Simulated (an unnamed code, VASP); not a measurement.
# Two plane-wave programs on Ni2Te

```xyz
3
Lattice="3.5033 0.0000 0.0000 -1.7516 3.0339 0.0000 0.0000 0.0000 4.8349" Properties=species:S:1:pos:R:3 pbc="T T T"
Te    0.0000    0.0000    0.0000
Ni    0.0000    2.0226    1.2087
Ni    1.7516    1.0113    3.6261
```

Alike in both runs: task single point; functional PBE; k mesh 11 × 11 × 7; occupations fermi-dirac, width 0.0206 eV; no spin polarisation.

|  | VASP | unnamed code |
| --- | --- | --- |
| version | VASP 6.6.1 | unnamed code |
| potentials or method | VASP PAW PBE potentials, release 64 (Te, Ni) | PAW plane waves |
| plane-wave cutoff (eV) | 520 | 420 |
| valence electrons in the cell | 26 | 52 |

|  | VASP | unnamed code | unnamed code less VASP |
| --- | --- | --- | --- |
| pressure (GPa) | 17.1 | 17.0 | -0.11 |
| largest component of the traceless stress (GPa) | 8.84 | 8.86 | +0.014 |
| rms of the force components (eV/Å) | 1.197 | 1.203 | +0.0059 |

Atom by atom the forces differ by 0.006 eV/Å (rms over components). The functional is the same, so the differences come from potentials, cutoffs and numerics. The two sets of potentials don't hold the same shells in valence. The unnamed code warned: «structure_snapped_to_symmetry».

Caveats: so large a pressure means that the cell lies far from this level's equilibrium, or that cutoff or potentials fall short (VASP); forces of over 1 eV/Å show positions far from the minimum, so gaps and moduli don't describe the material at rest. Spin polarisation is off, so any magnetic state and its effect on volume and gap are missing. Spin-orbit coupling is left out, which matters for the levels of Te.
